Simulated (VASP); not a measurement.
These are r2SCAN meta-GGA, VASP's PBE PAW potentials (set 64) (plane waves; VASP) values and carry that method's errors.

The input files of a VASP run:

INCAR:
```
# general
SYSTEM  = TaC
PREC    = Accurate
ENCUT   = 520
LREAL   = F
LASPH   = T

# electronic loop
EDIFF   = 1E-6
NELM    = 100
ALGO    = Normal
LMAXMIX = 6
LMIXTAU = T

# smearing
ISMEAR  = 1
SIGMA   = 0.1

# functional
METAGGA = R2SCAN

# ions
IBRION  = 2
NSW     = 60
ISIF    = 3
EDIFFG  = -0.01

# output
LWAVE   = F
LCHARG  = F
```

File POSCAR:
```
TaC
1
    0.0000000000     2.2300000000     2.2300000000
    2.2300000000     0.0000000000     2.2300000000
    2.2300000000     2.2300000000     0.0000000000
Ta C
1 1
Direct
  0.0000000000   0.0000000000   0.0000000000
  0.5000000000   0.5000000000   0.5000000000
```

### KPOINTS
```
Automatic mesh
0
Gamma
 13 13 13
```

POTCAR, in this order: Ta_pv C (PBE.64 set). Program: vasp_std.

The run wrote:

File OUTCAR:
```
 ion  position               nearest neighbor table
   1  0.000  0.000  0.000-   2 2.23   2 2.23   2 2.23   2 2.23   2 2.23   2 2.23
   2  0.500  0.500  0.500-   1 2.23   1 2.23   1 2.23   1 2.23   1 2.23   1 2.23
  LATTYP: Found a face centered cubic cell.
 ALAT       =     4.4600000000
 Subroutine PRICEL returns:
 Original cell was already a primitive cell.
 Subroutine GETGRP returns: Found 48 space group operations
The static configuration has the point symmetry O_h .
The dynamic configuration has the point symmetry O_h .
 Subroutine INISYM returns: Found 48 space group operations
 Subroutine IBZKPT returns following result:
 Found     84 irreducible k-points:

 Following reciprocal coordinates:
            Coordinates               Weight
  0.000000  0.000000  0.000000      1.000000
  0.076923  0.000000  0.000000      8.000000
  0.153846  0.000000  0.000000      8.000000
  0.230769  0.000000  0.000000      8.000000
  0.307692  0.000000  0.000000      8.000000
  0.384615  0.000000  0.000000      8.000000
  0.461538  0.000000  0.000000      8.000000
  0.076923  0.076923  0.000000      6.000000
  0.153846  0.076923  0.000000     24.000000
  0.230769  0.076923  0.000000     24.000000
  0.307692  0.076923  0.000000     24.000000
  0.384615  0.076923  0.000000     24.000000
  0.461538  0.076923  0.000000     24.000000
 -0.461538  0.076923  0.000000     24.000000
 -0.384615  0.076923  0.000000     24.000000
 -0.307692  0.076923  0.000000     24.000000
 -0.230769  0.076923  0.000000     24.000000
 -0.153846  0.076923  0.000000     24.000000
 -0.076923  0.076923  0.000000     12.000000
  0.153846  0.153846  0.000000      6.000000
  0.230769  0.153846  0.000000     24.000000
  0.307692  0.153846  0.000000     24.000000
  0.384615  0.153846  0.000000     24.000000
  0.461538  0.153846  0.000000     24.000000
 -0.461538  0.153846  0.000000     24.000000
 -0.384615  0.153846  0.000000     24.000000
 -0.307692  0.153846  0.000000     24.000000
 -0.230769  0.153846  0.000000     24.000000
 -0.153846  0.153846  0.000000     12.000000
  0.230769  0.230769  0.000000      6.000000
  0.307692  0.230769  0.000000     24.000000
  0.384615  0.230769  0.000000     24.000000
  0.461538  0.230769  0.000000     24.000000
 -0.461538  0.230769  0.000000     24.000000
 -0.384615  0.230769  0.000000     24.000000
 -0.307692  0.230769  0.000000     24.000000
 -0.230769  0.230769  0.000000     12.000000
  0.307692  0.307692  0.000000      6.000000
  0.384615  0.307692  0.000000     24.000000
  0.461538  0.307692  0.000000     24.000000
   k-points           NKPTS =     84   k-points in BZ     NKDIM =     84   number of bands    NBANDS=     11
   number of dos      NEDOS =    301   number of ions     NIONS =      2
   total plane-waves  NPLWV =  13824
   dimension x,y,z NGX =    24 NGY =   24 NGZ =   24
   dimension x,y,z NGXF=    48 NGYF=   48 NGZF=   48
   ions per type =               1   1
   PREC   = accura    normal or accurate (medium, high low for compatibility)
   ISTART =      0    job   : 0-new  1-cont  2-samecut
   ICHARG =      2    charge: 1-file 2-atom 10-const
   ISPIN  =      1    spin polarized calculation?
   LNONCOLLINEAR =      F non collinear calculations
   LSORBIT =      F    spin-orbit coupling
   INIWAV =      1    electr: 0-lowe 1-rand  2-diag
   ENCUT  =  520.0 eV  38.22 Ry    6.18 a.u.   5.86  5.86  5.86*2*pi/ulx,y,z
   NELM   =    100;   NELMIN=  2; NELMDL= -5     # of ELM steps
   EDIFF  = 0.1E-05   stopping-criterion for ELM
   LREAL  =      F    real-space projection
   NLSPLINE    = F    spline interpolate recip. space projectors
   LMAXMIX     =    6 max onsite mixed and CHGCAR
...
```

### OSZICAR
```
       N       E                     dE             d eps       ncg     rms          rms(c)
DAV:   1     0.410682403056E+02    0.41068E+02   -0.85199E+03  1848   0.137E+03
DAV:   2    -0.632859941976E+02   -0.10435E+03   -0.10016E+03  2111   0.331E+02
DAV:   3    -0.664861861512E+02   -0.32002E+01   -0.31371E+01  2358   0.518E+01
DAV:   4    -0.665317930960E+02   -0.45607E-01   -0.45331E-01  2187   0.579E+00
DAV:   5    -0.665326697489E+02   -0.87665E-03   -0.87418E-03  2345   0.616E-01    0.257E+01
DAV:   6    -0.592605515185E+02    0.72721E+01   -0.12803E+01  2030   0.354E+01    0.930E+00
DAV:   7    -0.597477522017E+02   -0.48720E+00   -0.38808E-01  1977   0.679E+00    0.540E+00
DAV:   8    -0.595524191992E+02    0.19533E+00   -0.32375E-01  2022   0.613E+00    0.115E+00
DAV:   9    -0.598615090130E+02   -0.30909E+00   -0.14989E-01  1929   0.416E+00    0.410E-01
DAV:  10    -0.598538123264E+02    0.76967E-02   -0.43893E-02  2102   0.182E+00    0.368E-01
DAV:  11    -0.598617499408E+02   -0.79376E-02   -0.68131E-03  2137   0.865E-01    0.166E-01
DAV:  12    -0.598634946569E+02   -0.17447E-02   -0.14357E-03  1920   0.448E-01    0.585E-02
DAV:  13    -0.598635470092E+02   -0.52352E-04   -0.29838E-04  2205   0.191E-01    0.375E-02
DAV:  14    -0.598635564674E+02   -0.94582E-05   -0.70411E-05  1950   0.101E-01    0.276E-02
DAV:  15    -0.598635816069E+02   -0.25140E-04   -0.22950E-05  2055   0.400E-02    0.394E-03
DAV:  16    -0.598635746871E+02    0.69198E-05   -0.32510E-06  1788   0.202E-02    0.170E-03
DAV:  17    -0.598635759529E+02   -0.12658E-05   -0.19284E-07   963   0.474E-03    0.844E-04
DAV:  18    -0.598635751969E+02    0.75602E-06   -0.47903E-08   960   0.235E-03
   1 F= -.59863575E+02 E0= -.59863444E+02  d E =-.598636E+02
       N       E                     dE             d eps       ncg     rms          rms(c)
DAV:   1    -0.598766879819E+02   -0.13112E-01   -0.63065E-01  1869   0.116E+01    0.153E+00
DAV:   2    -0.598626916077E+02    0.13996E-01   -0.23377E-02  1881   0.194E+00    0.561E-01
DAV:   3    -0.598603529824E+02    0.23386E-02   -0.82793E-03  2007   0.116E+00    0.114E-01
DAV:   4    -0.598578643877E+02    0.24886E-02   -0.98574E-03  2127   0.807E-01    0.125E-01
DAV:   5    -0.598605318644E+02   -0.26675E-02   -0.21123E-03  2055   0.424E-01    0.566E-02
DAV:   6    -0.598606223339E+02   -0.90470E-04   -0.47426E-04  2202   0.164E-01    0.167E-02
DAV:   7    -0.598606558111E+02   -0.33477E-04   -0.50207E-05  1881   0.841E-02    0.974E-03
DAV:   8    -0.598606323543E+02    0.23457E-04   -0.32656E-05  1925   0.650E-02    0.745E-03
DAV:   9    -0.598606607224E+02   -0.28368E-04   -0.17311E-05  1872   0.526E-02    0.214E-03
DAV:  10    -0.598606603574E+02    0.36494E-06   -0.50437E-07  1020   0.703E-03
   2 F= -.59860660E+02 E0= -.59860533E+02  d E =0.291484E-02
       N       E                     dE             d eps       ncg     rms          rms(c)
DAV:   1    -0.598721985323E+02   -0.11538E-01   -0.31224E-01  1866   0.808E+00    0.108E+00
DAV:   2    -0.598652201754E+02    0.69784E-02   -0.11435E-02  1875   0.138E+00    0.400E-01
DAV:   3    -0.598640046262E+02    0.12155E-02   -0.44274E-03  2000   0.855E-01    0.876E-02
DAV:   4    -0.598635634116E+02    0.44121E-03   -0.30424E-03  2144   0.446E-01    0.597E-02
DAV:   5    -0.598641156547E+02   -0.55224E-03   -0.30383E-04  2074   0.185E-01    0.388E-02
DAV:   6    -0.598641594241E+02   -0.43769E-04   -0.22966E-04  2172   0.114E-01    0.114E-02
DAV:   7    -0.598641804893E+02   -0.21065E-04   -0.21869E-05  1875   0.571E-02    0.809E-03
DAV:   8    -0.598641704820E+02    0.10007E-04   -0.11211E-05  2013   0.353E-02    0.522E-03
DAV:   9    -0.598641779681E+02   -0.74861E-05   -0.59382E-06  1893   0.304E-02    0.237E-03
DAV:  10    -0.598641789551E+02   -0.98701E-06   -0.22008E-07   951   0.472E-03
   3 F= -.59864179E+02 E0= -.59864049E+02  d E =-.603758E-03
```

### OUTCAR
```
------------------------ aborting loop because EDIFF is reached ----------------------------------------
  FORCE on cell =-STRESS in cart. coord.  units (eV):
  Direction    XX          YY          ZZ          XY          YZ          ZX
  --------------------------------------------------------------------------------------
  Total       -0.0001749     -0.0001749     -0.0001749     -0.0000000      0.0000000      0.0000000
  in kB       -0.0125739     -0.0125739     -0.0125739     -0.0000000      0.0000000      0.0000000
  external PRESSURE =      -0.0125739 kB  Pullay stress =       0.0000000 kB
  volume of cell :       22.29
      direct lattice vectors                 reciprocal lattice vectors
     0.000000000  2.233775594  2.233775594    -0.223836271  0.223836271  0.223836271
     2.233775594 -0.000000000  2.233775594     0.223836271 -0.223836271  0.223836271
     2.233775594  2.233775594  0.000000000     0.223836271  0.223836271 -0.223836271
 POSITION                                       TOTAL-FORCE (eV/Angst)
 -----------------------------------------------------------------------------------
      0.00000     -0.00000      0.00000        -0.000000      0.000000     -0.000000
      2.23378      2.23378      2.23378         0.000000     -0.000000      0.000000
 -----------------------------------------------------------------------------------
    total drift:                                0.000000     -0.000000     -0.000000
  FREE ENERGIE OF THE ION-ELECTRON SYSTEM (eV)
  ---------------------------------------------------
  free  energy   TOTEN  =       -59.8641789551 eV

  energy  without entropy=      -59.8637879672  energy(sigma->0) =      -59.86404863

 reached required accuracy - stopping structural energy minimisation
```
(Selected blocks of OUTCAR.)

File CONTCAR:
```
TaC
   1.00000000000000
     0.0000000000000000    2.2337755938973660    2.2337755938973660
     2.2337755938973660   -0.0000000000000000    2.2337755938973660
     2.2337755938973660    2.2337755938973660    0.0000000000000000
  Ta              C
     1     1
Direct
     0.0000000000000000    0.0000000000000000    0.0000000000000000
     0.5000000000000000    0.5000000000000000    0.5000000000000000
```

File OUTCAR:
```
 val. band max:        8.3835417857   @ k =   0.3846   0.1538   0.0769

 cond. band min:       8.4900595564   @ k =  -0.2308   0.0769   0.0000


 Fermi energy:         8.3906959132

 k-point     1 :       0.0000    0.0000    0.0000
  band No.  band energies     occupation
      1     -28.0912      2.00000
      2     -28.0912      2.00000
      3     -28.0912      2.00000
      4      -7.3125      2.00000
      5       7.0354      2.00000
      6       7.0354      2.00000
      7       7.0354      2.00000
      8       7.7711      2.00000
      9       7.7711      2.00000
     10       7.7711      2.00000
     11       8.9644     -0.00000

 k-point     2 :       0.0769    0.0000    0.0000
  band No.  band energies     occupation
      1     -28.1351      2.00000
      2     -28.0955      2.00000
      3     -28.0955      2.00000
      4      -7.1425      2.00000
      5       6.1165      2.00000
      6       6.4869      2.00000
      7       6.4869      2.00000
      8       7.4860      2.00000
      9       7.4860      2.00000
     10       8.3269      1.87301
     11      10.1407     -0.00000

 k-point     3 :       0.1538    0.0000    0.0000
  band No.  band energies     occupation
      1     -28.2549      2.00000
      2     -28.1073      2.00000
      3     -28.1073      2.00000
      4      -6.6528      2.00000
      5       4.7043      2.00000
      6       5.2930      2.00000
      7       5.2930      2.00000
      8       7.8936      2.00000
      9       7.8936      2.00000
     10       8.8547     -0.00000
     11      11.9278      0.00000

 k-point     4 :       0.2308    0.0000    0.0000
  band No.  band energies     occupation
      1     -28.4195      2.00000
      2     -28.1238      2.00000
      3     -28.1238      2.00000
      4      -5.8978      2.00000
      5       3.2221      2.00000
      6       4.2459      2.00000
      7       4.2459      2.00000
      8       8.6156     -0.00660
      9       8.6156     -0.00660
...
```

Unless said otherwise, spin-orbit coupling is left out, though it shifts the bands of the heavy elements here.

The compound is TaC in the rock salt structure. This run relaxes it. Symmetry was kept, so distortions that lower it aren't found. The electron count is odd and the run is not spin-polarised, which forces a metal.
